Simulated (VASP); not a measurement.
## VASP 6.6.1 run: CdCl₂

INCAR

```
SIGMA = 0.02
NSW = 0
ENCUT = 520
NBANDS = 20
LWAVE = .FALSE.
EDIFF = 1E-7
ISMEAR = -1
ISIF = 2
PREC = Single
LASPH = .TRUE.
LCHARG = .FALSE.
MAGMOM = 2 2 2
IBRION = -1
LREAL = .FALSE.
GGA = PE
ALGO = All
NELM = 81
ISPIN = 2
```

KPOINTS

```
KPOINTS created by Atomic Simulation Environment
0
Gamma
8 8 8
0 0 0
```

POSCAR

```
Cd Cl
 1.0000000000000000
     0.0000000000000000    3.2615262900137894    3.2615262900137894
     3.2615262900137894   -0.0000000000000000    3.2615262900137894
     3.2615262900137894    3.2615262900137894    0.0000000000000000
 Cd  Cl
   1   2
Cartesian
 -0.0000000000000000  0.0000000000000000 -0.0000000000000000
  1.6307631450068945  1.6307631450068945  1.6307631450068945
  4.8922894350206834  4.8922894350206834  4.8922894350206834
```

The recommended PBE PAW datasets give the neutral cell 26 valence electrons.

Command

```
mpirun -np 1 vasp_std
```

Task: Predict the outcome of this run.

Result: It converged. Results: pressure 1.8 GPa; magnetic moment of the cell 0.00 μB.

OSZICAR

```
N       E                     dE             d eps       ncg     rms           ort
DAV:   1     0.187931330965E+03    0.18793E+03   -0.13830E+04   580   0.126E+03
DAV:   2     0.630465703384E+01   -0.18163E+03   -0.17440E+03   580   0.284E+02
DAV:   3    -0.530213383740E+01   -0.11607E+02   -0.11557E+02   580   0.738E+01
DAV:   4    -0.542232169787E+01   -0.12019E+00   -0.12015E+00   580   0.783E+00
DAV:   5    -0.542419545532E+01   -0.18738E-02   -0.18737E-02   580   0.991E-01
SDA:   6    -0.596606285971E+01   -0.54187E+00   -0.18737E-02   580   0.394E+01   0.000E+00
CGA:   7    -0.682241205962E+01   -0.85635E+00   -0.85694E+00   580   0.360E+00  -0.191E-01
CGA:   8    -0.695701864515E+01   -0.13461E+00   -0.13567E+00   580   0.949E-01  -0.582E-02
CGA:   9    -0.699299110528E+01   -0.35972E-01   -0.36083E-01   580   0.150E-01  -0.660E-03
CGA:  10    -0.699880902308E+01   -0.58179E-02   -0.58199E-02   580   0.262E-02  -0.801E-05
CGA:  11    -0.699994417268E+01   -0.11351E-02   -0.11330E-02   580   0.785E-03   0.115E-04
CGA:  12    -0.700028244701E+01   -0.33827E-03   -0.34079E-03   580   0.254E-03  -0.155E-04
CGA:  13    -0.700037013348E+01   -0.87686E-04   -0.87053E-04   580   0.320E-04   0.100E-04
CGA:  14    -0.700038288862E+01   -0.12755E-04   -0.12718E-04   580   0.382E-05   0.416E-06
SDA:  15    -0.700038464130E+01   -0.17527E-05   -0.19907E-05   580   0.130E-05  -0.112E-05
SDA:  16    -0.700038483842E+01   -0.19712E-06   -0.25619E-06   580   0.262E-06   0.469E-06
SDA:  17    -0.700038494192E+01   -0.10350E-06   -0.98338E-07   580   0.555E-07   0.780E-07
SDA:  18    -0.700038506177E+01   -0.11985E-06   -0.11990E-06   580   0.727E-07  -0.309E-07
 trl  19    -0.700038506176E+01    0.72760E-11   -0.22999E-07   580   0.727E-07   0.727E-07
SDA:  20    -0.700038506176E+01    0.13188E-10   -0.22999E-07   580   0.698E-07   0.727E-07
   1 F= -.70003851E+01 E0= -.70003851E+01  d E =-.490893E-12  mag=    -0.0000
```

On sound settings PBE gives a gap of 1.53 eV on its mesh and a pressure of 1.7 GPa for the intended cell.

Time and hardware: the VASP run behind this (3 atoms in its input) took 1.8 min on one MPI rank of Intel Xeon Platinum 8488C. The host was shared with other jobs.
